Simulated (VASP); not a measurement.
**Driving VASP from ASE on MoS2**

Do ASE scripts that read MoS2 from different structure formats give one answer, and do several routes find one equilibrium volume? All runs use LDA. Left out of this account: 1 further run (fields: a reference on another mesh). The start is a cell from a database of measured crystal structures.

Program: VASP 6.6.1. Level of theory: LDA; plane waves and PAW (Mo_sv, S). Results are calculated unless marked as measured.

**1. The structure**

Symmetry: R3m, No. 160, trigonal system. The conventional cell has a = 3.160 Å, b = 3.160 Å, c = 18.450 Å, α = 90.00°, β = 90.00°, γ = 120.00°. Nearest to Mo lie 6 S at 2.39 Å. S has 3 Mo at 2.39 Å nearest. Nearest to S lie 3 Mo at 2.39 Å. Farther neighbours and most contacts between anions are not listed.

Coordinates:

```cif
data_structure
_symmetry_space_group_name_H-M 'R3m:H'
_symmetry_Int_Tables_number 160
_cell_length_a 3.1600
_cell_length_b 3.1600
_cell_length_c 18.4500
_cell_angle_alpha 90.000
_cell_angle_beta 90.000
_cell_angle_gamma 120.000
_cell_volume 159.55
loop_
_atom_site_label
_atom_site_type_symbol
_atom_site_symmetry_multiplicity
_atom_site_Wyckoff_symbol
_atom_site_fract_x
_atom_site_fract_y
_atom_site_fract_z
_atom_site_occupancy
Mo1 Mo 3 a 0.00000 0.00000 0.00000 1
S1 S 3 a 0.00000 0.00000 0.25000 1
S2 S 3 a 0.33333 0.66667 0.08367 1
```

**2. Self-consistent run (LDA, through ASE)**

A single point through ASE, with the structure typed into the script.

File run.py:

```python
import numpy as np
from ase.calculators.vasp import Vasp
from ase import Atoms
from ase.dft.bandgap import bandgap

atoms = Atoms(['Mo', 'S', 'S'],
              cell=[[1.58, 2.73664028, 0.0], [-1.58, 2.73664028, 0.0], [0.0, -1.82442685, 6.15]],
              scaled_positions=[[0.0, 0.0, 0.0], [0.25, 0.25, 0.75], [0.417, 0.417, 0.251]],
              pbc=True)

calc = Vasp(
    xc='lda',
    pp='LDA',
    prec='Accurate',
    encut=400,
    ediff=1e-06,
    nelm=100,
    ismear=-1,
    sigma=0.05,
    lreal=False,
    algo='Normal',
    nbands=19,
    lasph=True,
    lorbit=11,
    lwave=False,
    lcharg=False,
    kpar=4,
    isif=2,
    pp_version='64',
    setups={'Mo': '_sv', 'S': ''},
    kpts=(9, 9, 9),
    gamma=True,
    txt='vasp.out',
)
atoms.calc = calc

print("energy (eV):", round(atoms.get_potential_energy(), 6))
print("Fermi level (eV):", round(calc.get_fermi_level(), 4))
print("forces (eV/A):")
print(np.round(atoms.get_forces(), 4))
print("stress (GPa, Voigt, tension positive):", np.round(atoms.get_stress() * 160.21766, 3))
gap, p1, p2 = bandgap(calc, direct=False)
print("gap on the mesh (eV):", round(gap, 4))
```

PAW data sets: Mo_sv and S (LDA family, release 64).

Started as:

```sh
> export ASE_VASP_COMMAND="mpirun -np 4 vasp_std"
> python run.py
```

The log of the run:

```text
energy (eV): -24.459799
Fermi level (eV): 7.9097
forces (eV/A):
[[ 0.      0.      0.0834]
 [ 0.     -0.     -0.0986]
 [ 0.      0.      0.0151]]
stress (GPa, Voigt, tension positive): [ 3.334  3.334  0.875  0.    -0.    -0.   ]
gap on the mesh (eV): 0.9154
```

The job ended after 17 s (4 MPI ranks of AMD EPYC 7R43, shared host; peak memory 0.56 GiB).

Lines that name or quote the potential files are left out of all logs, and their timing lines are given in words.

The INCAR that ASE wrote:

```
ENCUT = 400.000000
SIGMA = 0.050000
EDIFF = 1.00e-06
ALGO = Normal
PREC = Accurate
ISIF = 2
ISMEAR = -1
KPAR = 4
LORBIT = 11
NBANDS = 19
NELM = 100
LASPH = .TRUE.
LCHARG = .FALSE.
LWAVE = .FALSE.
LREAL = .FALSE.
```

ASE turned this into the KPOINTS:

```
KPOINTS created by Atomic Simulation Environment
0
Gamma
9 9 9
0 0 0
```

VASP's own log, vasp.out:

```text
[banner, memory and clock lines left out]
running    4 mpi-ranks, on    1 nodes
 distrk:  each k-point on    1 cores,    4 groups
 distr:  one band on    1 cores,    1 groups

 POSCAR found type information on POSCAR MoS
 POSCAR found :  2 types and       3 ions
 LDA part: xc-table for (Slater(with rela. corr.)+CA(PZ))
 , standard interpolation
 POSCAR, INCAR and KPOINTS ok, starting setup
 FFT: planning ... GRIDC
 FFT: planning ... GRID_SOFT
 FFT: planning ... GRID
 WAVECAR not read
 entering main loop
       N       E                     dE             d eps       ncg     rms          rms(c)
DAV:   1     0.158315304948E+03    0.15832E+03   -0.11796E+04  3350   0.107E+03
DAV:   2    -0.195698045938E+02   -0.17789E+03   -0.17350E+03  4005   0.303E+02
DAV:   3    -0.258575170647E+02   -0.62877E+01   -0.62393E+01  3809   0.536E+01
DAV:   4    -0.259310157413E+02   -0.73499E-01   -0.73457E-01  4177   0.616E+00
DAV:   5    -0.259318919390E+02   -0.87620E-03   -0.87616E-03  3832   0.634E-01    0.256E+01
DAV:   6    -0.248247518825E+02    0.11071E+01   -0.10177E+01  3767   0.213E+01    0.868E+00
DAV:   7    -0.245657272570E+02    0.25902E+00   -0.35747E+00  3641   0.123E+01    0.627E+00
DAV:   8    -0.244616403309E+02    0.10409E+00   -0.49619E-01  3919   0.480E+00    0.146E+00
DAV:   9    -0.244607413035E+02    0.89903E-03   -0.16537E-02  3659   0.823E-01    0.430E-01
DAV:  10    -0.244598254141E+02    0.91589E-03   -0.61358E-03  3685   0.568E-01    0.743E-02
DAV:  11    -0.244598051665E+02    0.20248E-04   -0.37477E-04  3644   0.145E-01    0.494E-02
DAV:  12    -0.244597985391E+02    0.66274E-05   -0.24542E-05  3715   0.320E-02    0.141E-02
DAV:  13    -0.244598001745E+02   -0.16354E-05   -0.10522E-05  3678   0.195E-02    0.845E-03
DAV:  14    -0.244597999406E+02    0.23395E-06   -0.14331E-06  2188   0.867E-03
   1 F= -.24459800E+02 E0= -.24459799E+02  d E =-.235663E-05
```

OUTCAR, selected parts (step 2):

```text
ion  position               nearest neighbor table
   1  0.000  0.000  0.000-   2 2.39   2 2.39   2 2.39   3 2.39   3 2.39   3 2.39
   2  0.250  0.250  0.750-   1 2.39   1 2.39   1 2.39
   3  0.417  0.417  0.251-   1 2.39   1 2.39   1 2.39

  LATTYP: Found a trigonal (rhomboedric) cell.
 ALAT       =     6.4149071187
 COS(alpha) =     0.8786713332

 Subroutine GETGRP returns: Found  6 space group operations
 (whereof  6 operations were pure point group operations)

The static configuration has the point symmetry C_3v.

 Found     85 irreducible k-points:

   k-points           NKPTS =     85   k-points in BZ     NKDIM =     85   number of bands    NBANDS=     19

   dimension x,y,z NGX =    24 NGY =   24 NGZ =   42
   dimension x,y,z NGXF=    48 NGYF=   48 NGZF=   84

   ENCUT  =  400.0 eV  29.40 Ry    5.42 a.u.   5.15  5.15 10.46*2*pi/ulx,y,z

   NELECT =      26.0000    total number of electrons

 k-points in reciprocal lattice and weights: KPOINTS created by Atomic Simulation Env
   0.00000000  0.00000000  0.00000000       0.001
   0.11111111 -0.00000000  0.00000000       0.008
   0.22222222  0.00000000  0.00000000       0.008
   0.33333333 -0.00000000  0.00000000       0.008
   0.44444444  0.00000000  0.00000000       0.008
   0.11111111  0.11111111  0.00000000       0.008
   0.22222222  0.11111111  0.00000000       0.016
   0.33333333  0.11111111  0.00000000       0.016
   0.44444444  0.11111111 -0.00000000       0.016
[...]
0.00000000  0.00000000  0.44444444       0.003
   0.11111111 -0.00000000  0.44444444       0.008

 average (electrostatic) potential at core
       1 -74.7528       2 -84.9078       3 -84.9119

 E-fermi :   7.9097

 k-point     1 :       0.0000    0.0000    0.0000
  band No.  band energies     occupation
    ...
      9       4.0321      2.00000
     10       5.1724      2.00000
     11       5.1724      2.00000
     12       6.2585      2.00000
     13       6.3122      2.00000
     14       9.5301      0.00000
     15       9.5301      0.00000
     16       9.9669      0.00000
     17       9.9669      0.00000
     18      12.9093      0.00000
    ...

 k-point     2 :       0.1111   -0.0000    0.0000
  band No.  band energies     occupation
    ...
      9       4.2331      2.00000
     10       4.5587      2.00000
     11       4.8834      2.00000
     12       6.2245      2.00000
     13       6.5232      2.00000
     14       9.3643      0.00000
     15       9.4633      0.00000
     16       9.7444      0.00000
     17       9.8644      0.00000
     18      13.7474      0.00000
    ...

 k-point     3 :       0.2222    0.0000    0.0000
  band No.  band energies     occupation
    ...
      9       3.5650      2.00000
     10       4.2959      2.00000
     11       4.7664      2.00000
     12       5.9799      2.00000
     13       6.1298      2.00000
     14       8.7257      0.00000
     15       9.3705      0.00000
     16       9.8954      0.00000
     17      10.4237      0.00000
     18      14.7946      0.00000
    ...

  Total       -1.1065855     -1.1065855     -0.2903161      0.0000000     -0.0000000      0.0000000
  in kB      -33.3361668    -33.3361669     -8.7458443      0.0000000     -0.0000000      0.0000000
  external PRESSURE =     -25.1393927 kB  Pullay stress =       0.0000000 kB

  energy-cutoff  :      400.00
  volume of cell :       53.18
      direct lattice vectors                 reciprocal lattice vectors
     1.580000000  2.736640280  0.000000000     0.316455696  0.182705781  0.054200542
    -1.580000000  2.736640280  0.000000000    -0.316455696  0.182705781  0.054200542
     0.000000000 -1.824426850  6.150000000     0.000000000  0.000000000  0.162601626

 POSITION                                       TOTAL-FORCE (eV/Angst)
 -----------------------------------------------------------------------------------
      0.00000      0.00000      0.00000         0.000000      0.000000      0.083437
      0.00000      0.00000      4.61250         0.000000     -0.000000     -0.098581
      0.00000      1.82443      1.54365         0.000000      0.000000      0.015144
 -----------------------------------------------------------------------------------
    total drift:                                0.000000      0.000004      0.000118

  FREE ENERGIE OF THE ION-ELECTRON SYSTEM (eV)
  ---------------------------------------------------
  free  energy   TOTEN  =       -24.4597999406 eV

  energy  without entropy=      -24.4597975839  energy(sigma->0) =      -24.45979876

 total charge
# of ion       s       p       d       tot
------------------------------------------
    1        2.301   6.231   4.008  12.541
    2        1.362   2.337   0.000   3.699
    3        1.363   2.334   0.000   3.697
--------------------------------------------------
tot          5.026  10.903   4.008  19.937

[... 3 further parts left out ...]
```

The gap is read on the k-mesh alone, so it is an upper bound where the band edges lie off the mesh. At this level the cell is under a tension of 2.5 GPa, so at these settings it is away from equilibrium.

This step gave:

```yaml
scf_cycles: 14
electrons: 26
bands: 19
irreducible_k_points: 85
symmetry_operations: 6
free_energy_toten: -24.46 eV
fermi_energy: 7.910 eV
pressure: -2.514 GPa
metallic: no
valence_top_at_k: 0, 0, 0.4444
conduction_bottom_at_k: -0.3333, 0.3333, 0.1111
least_direct_gap_at_k: -0.3333, 0.3333, 0.1111
gap_on_the_k_mesh: 0.9154 eV
least_direct_gap_on_the_k_mesh: 1.714 eV
```

Force by atom:

| atom | x (eV/Å) | y (eV/Å) | z (eV/Å) | size |
| --- | --- | --- | --- | --- |
| Mo1 | 0.0000 | 0.0000 | 0.0834 | 0.0834 |
| S2 | 0.0000 | 0.0000 | -0.0986 | 0.0986 |
| S3 | 0.0000 | 0.0000 | 0.0151 | 0.0151 |

The pressure is -2.51 GPa and the largest force 0.099 eV/Å, so the cell is not at a minimum at these settings.

**3. Total energy, forces and stress (LDA, through ASE)**

System of this step: MoS2. It takes space group R3m (No. 160, trigonal). The conventional cell has a = 3.160 Å, b = 3.160 Å, c = 18.450 Å, α = 90.00°, β = 90.00°, γ = 120.00°. Nearest to Mo lie 6 S at 2.39 Å. Nearest to S lie 3 Mo at 2.39 Å. Nearest to S lie 3 Mo at 2.39 Å. Farther neighbours and most contacts between anions are not listed.

The single point through ASE, with the structure read from a CIF with its space group. The file expands to the conventional cell of 9 atoms, on a 8×8×2 mesh.

run.py: that of step 2 with these lines changed.

```diff
@@ -2,9 +2,6 @@
 from ase.calculators.vasp import Vasp
-from ase import Atoms
+from ase.io import read
 from ase.dft.bandgap import bandgap
 
-atoms = Atoms(['Mo', 'S', 'S'],
-              cell=[[1.58, 2.73664028, 0.0], [-1.58, 2.73664028, 0.0], [0.0, -1.82442685, 6.15]],
-              scaled_positions=[[0.0, 0.0, 0.0], [0.25, 0.25, 0.75], [0.417, 0.417, 0.251]],
-              pbc=True)
+atoms = read('MoS2.cif')
 
@@ -21,3 +18,3 @@
     algo='Normal',
-    nbands=19,
+    nbands=48,
     lasph=True,
@@ -30,3 +27,3 @@
     setups={'Mo': '_sv', 'S': ''},
-    kpts=(9, 9, 9),
+    kpts=(8, 8, 2),
     gamma=True,
```

File MoS2.cif:

```cif
data_MoS2
_cell_length_a 3.16000000
_cell_length_b 3.16000000
_cell_length_c 18.45000000
_cell_angle_alpha 90.00000000
_cell_angle_beta 90.00000000
_cell_angle_gamma 120.00000000
_space_group_name_H-M_alt 'R3m'
_space_group_name_Hall 'R 3 -2"'
_space_group_IT_number 160
loop_
_space_group_symop_operation_xyz
'x,y,z'
'-y,x-y,z'
'-x+y,-x,z'
'-y,-x,z'
'-x+y,y,z'
'x,x-y,z'
'x+2/3,y+1/3,z+1/3'
'-y+2/3,x-y+1/3,z+1/3'
'-x+y+2/3,-x+1/3,z+1/3'
'-y+2/3,-x+1/3,z+1/3'
'-x+y+2/3,y+1/3,z+1/3'
'x+2/3,x-y+1/3,z+1/3'
'x+1/3,y+2/3,z+2/3'
'-y+1/3,x-y+2/3,z+2/3'
'-x+y+1/3,-x+2/3,z+2/3'
'-y+1/3,-x+2/3,z+2/3'
'-x+y+1/3,y+2/3,z+2/3'
'x+1/3,x-y+2/3,z+2/3'
loop_
_atom_site_label
_atom_site_type_symbol
_atom_site_symmetry_multiplicity
_atom_site_Wyckoff_symbol
_atom_site_fract_x
_atom_site_fract_y
_atom_site_fract_z
_atom_site_occupancy
Mo1 Mo 3 a 0.0000000000 0.0000000000 0.0000000000 1
S1 S 3 a 0.6666666667 0.3333333333 0.0833333333 1
S2 S 3 a 0.3333333333 0.6666666667 0.2496666667 1
```

The log of the run:

```text
energy (eV): -73.379252
Fermi level (eV): 7.9382
forces (eV/A):
[[-0.      0.     -0.0836]
 [ 0.      0.     -0.0836]
 [-0.      0.     -0.0836]
 [ 0.     -0.      0.0983]
 [ 0.     -0.      0.0983]
 [ 0.     -0.      0.0983]
 [-0.      0.     -0.0147]
 [-0.      0.     -0.0147]
 [-0.     -0.     -0.0147]]
stress (GPa, Voigt, tension positive): [ 3.332  3.332  0.889 -0.     0.     0.   ]
gap on the mesh (eV): 0.9493
```

Run time: 36 s. Hardware: 4 MPI ranks; peak memory 0.84 GiB.

The INCAR that ASE wrote:

```
ENCUT = 400.000000
SIGMA = 0.050000
EDIFF = 1.00e-06
ALGO = Normal
PREC = Accurate
ISIF = 2
ISMEAR = -1
KPAR = 4
LORBIT = 11
NBANDS = 48
NELM = 100
LASPH = .TRUE.
LCHARG = .FALSE.
LWAVE = .FALSE.
LREAL = .FALSE.
```

The KPOINTS that ASE wrote:

```
KPOINTS created by Atomic Simulation Environment
0
Gamma
8 8 2
0 0 0
```

VASP's own log, vasp.out:

```text
[banner, memory and clock lines left out]
running    4 mpi-ranks, on    1 nodes
 distrk:  each k-point on    1 cores,    4 groups
 distr:  one band on    1 cores,    1 groups

 POSCAR found type information on POSCAR MoS
 POSCAR found :  2 types and       9 ions
 LDA part: xc-table for (Slater(with rela. corr.)+CA(PZ))
 , standard interpolation
 POSCAR, INCAR and KPOINTS ok, starting setup
 FFT: planning ... GRIDC
 FFT: planning ... GRID_SOFT
 FFT: planning ... GRID
 WAVECAR not read
 entering main loop
       N       E                     dE             d eps       ncg     rms          rms(c)
DAV:   1     0.625962646212E+03    0.62596E+03   -0.36583E+04  2120   0.127E+03
DAV:   2    -0.376685927604E+02   -0.66363E+03   -0.64139E+03  2280   0.377E+02
DAV:   3    -0.768275312339E+02   -0.39159E+02   -0.38619E+02  2368   0.806E+01
DAV:   4    -0.777741767266E+02   -0.94665E+00   -0.94216E+00  2400   0.125E+01
DAV:   5    -0.777956823686E+02   -0.21506E-01   -0.21491E-01  2416   0.185E+00    0.444E+01
DAV:   6    -0.744503397541E+02    0.33453E+01   -0.26882E+01  2264   0.253E+01    0.153E+01
DAV:   7    -0.738812421215E+02    0.56910E+00   -0.10861E+01  2232   0.162E+01    0.108E+01
DAV:   8    -0.733787050855E+02    0.50254E+00   -0.19391E+00  2280   0.709E+00    0.284E+00
DAV:   9    -0.733903198704E+02   -0.11615E-01   -0.16324E-01  2408   0.152E+00    0.128E+00
DAV:  10    -0.733794969856E+02    0.10823E-01   -0.57163E-02  2328   0.125E+00    0.368E-01
DAV:  11    -0.733793275456E+02    0.16944E-03   -0.28628E-03  2336   0.260E-01    0.126E-01
DAV:  12    -0.733792930510E+02    0.34495E-04   -0.25382E-04  2288   0.651E-02    0.839E-02
DAV:  13    -0.733792553374E+02    0.37714E-04   -0.26801E-04  2368   0.755E-02    0.217E-02
DAV:  14    -0.733792545409E+02    0.79646E-06   -0.17835E-05  2392   0.226E-02    0.122E-02
DAV:  15    -0.733792545272E+02    0.13681E-07   -0.80621E-07  1472   0.449E-03
   1 F= -.73379255E+02 E0= -.73379252E+02  d E =-.546200E-05
```

OUTCAR, selected parts (step 3):

```text
  LATTYP: Found a hexagonal cell.
 ALAT       =     3.1600000000
 C/A-ratio  =     5.8386075949

The static configuration has the point symmetry C_3v.

 Found     20 irreducible k-points:

   k-points           NKPTS =     20   k-points in BZ     NKDIM =     20   number of bands    NBANDS=     48

   dimension x,y,z NGX =    24 NGY =   24 NGZ =  120
   dimension x,y,z NGXF=    48 NGYF=   48 NGZF=  240

   ENCUT  =  400.0 eV  29.40 Ry    5.42 a.u.   5.15  5.15 30.09*2*pi/ulx,y,z

   NELECT =      78.0000    total number of electrons

 E-fermi :   7.9382

 k-point     1 :       0.0000    0.0000    0.0000
  band No.  band energies     occupation
    ...
     35       5.1930      2.00000
     36       6.2586      2.00000
     37       6.3123      2.00000
     38       7.4007      1.99996
     39       7.4007      1.99996
     40       9.5301      0.00000
     41       9.5301      0.00000
     42       9.5967      0.00000
     43       9.5967      0.00000
     44       9.5967      0.00000
    ...

 k-point     2 :       0.1250    0.0000    0.0000
  band No.  band energies     occupation
    ...
     35       5.4760      2.00000
     36       6.2752      2.00000
     37       6.4632      2.00000
     38       7.0084      2.00000
     39       7.0239      2.00000
     40       9.2565      0.00000
     41       9.3405      0.00000
     42       9.3499      0.00000
     43       9.4772      0.00000
     44       9.5451      0.00000
    ...

  Total       -3.3183461     -3.3183461     -0.8856981     -0.0000000      0.0000000     -0.0000000
  in kB      -33.3220032    -33.3220032     -8.8939595     -0.0000000      0.0000000     -0.0000000
  external PRESSURE =     -25.1793219 kB  Pullay stress =       0.0000000 kB

  energy-cutoff  :      400.00
  volume of cell :      159.55
      direct lattice vectors                 reciprocal lattice vectors
     3.160000000  0.000000000  0.000000000     0.316455696  0.182705781  0.000000000
    -1.580000000  2.736640276  0.000000000     0.000000000  0.365411563  0.000000000
     0.000000000  0.000000000 18.450000000     0.000000000  0.000000000  0.054200542

 POSITION                                       TOTAL-FORCE (eV/Angst)
 -----------------------------------------------------------------------------------
      0.00000      0.00000      0.00000        -0.000000      0.000000     -0.083583
      1.58000      0.91221      6.15000         0.000000      0.000000     -0.083583
      0.00000      1.82443     12.30000        -0.000000      0.000000     -0.083583
      1.58000      0.91221      1.53750         0.000000     -0.000000      0.098284
      0.00000      1.82443      7.68750         0.000000     -0.000000      0.098284
     -1.58000      2.73664     13.83750         0.000000     -0.000000      0.098284
     -0.00000      1.82443      4.60635        -0.000000      0.000000     -0.014701
      3.16000      0.00000     10.75635        -0.000000      0.000000     -0.014701
      1.58000      0.91221     16.90635        -0.000000     -0.000000     -0.014701
 -----------------------------------------------------------------------------------
    total drift:                                0.000000     -0.000000     -0.000106

  FREE ENERGIE OF THE ION-ELECTRON SYSTEM (eV)
  ---------------------------------------------------
  free  energy   TOTEN  =       -73.3792545272 eV

  energy  without entropy=      -73.3792490652  energy(sigma->0) =      -73.37925180

 total charge
# of ion       s       p       d       tot
------------------------------------------
    1        2.301   6.231   4.008  12.540
    2        2.301   6.231   4.008  12.540
    3        2.301   6.231   4.008  12.540
    4        1.362   2.337   0.000   3.699
    5        1.362   2.337   0.000   3.699
    6        1.362   2.337   0.000   3.699
    7        1.363   2.334   0.000   3.697
    8        1.363   2.334   0.000   3.697
    9        1.363   2.334   0.000   3.697
--------------------------------------------------
tot         15.078  32.709  12.024  59.810

[... 1 part as in an earlier step ...]

[... 7 further parts left out ...]
```

Numbers from this step:

```
SCF cycles                     : 15
electrons                      : 78
bands                          : 48
irreducible k-points           : 20
free energy (TOTEN)            : -73.3793 eV
Fermi energy                   : 7.938 eV
pressure                       : -2.518 GPa
valence top at k               : 0, 0, 0.5
conduction bottom at k         : 0.25, 0.125, 0
least direct gap at k          : 0.375, 0.25, 0
gap on the k-mesh              : 0.9493 eV
least direct gap on the k-mesh : 2.009 eV
```

Force by atom:

| atom | x (eV/Å) | y (eV/Å) | z (eV/Å) | size |
| --- | --- | --- | --- | --- |
| Mo1 | 0.0000 | 0.0000 | -0.0836 | 0.0836 |
| Mo2 | 0.0000 | 0.0000 | -0.0836 | 0.0836 |
| Mo3 | 0.0000 | 0.0000 | -0.0836 | 0.0836 |
| S4 | 0.0000 | 0.0000 | 0.0983 | 0.0983 |
| S5 | 0.0000 | 0.0000 | 0.0983 | 0.0983 |
| S6 | 0.0000 | 0.0000 | 0.0983 | 0.0983 |
| S7 | 0.0000 | 0.0000 | -0.0147 | 0.0147 |
| S8 | 0.0000 | 0.0000 | -0.0147 | 0.0147 |
| S9 | 0.0000 | 0.0000 | -0.0147 | 0.0147 |

The energy lies +0.02 meV an atom from the first script, since this cell and mesh sample the zone at other points.

(Continued in part 2 of 3.)

[Lines on the potential files, build, host, timing and source positions are cut from VASP's logs without a mark.]

[Logs are printed without paths, hosts, clocks, repeated set-up lines and the standing remarks that a program may print on its own settings, such as how far it seeks lower states.]

[Hosts, paths, dates, database ids (printed as entryN), source tags and the programs' standing remarks are cut or masked in the printed files.]

[A measured line is paired with the nearest computed mode of its activity, which favours agreement.]

[In band tables of VASP the shares of atoms and orbitals are scaled to a sum of 1 inside the atoms' spheres.]
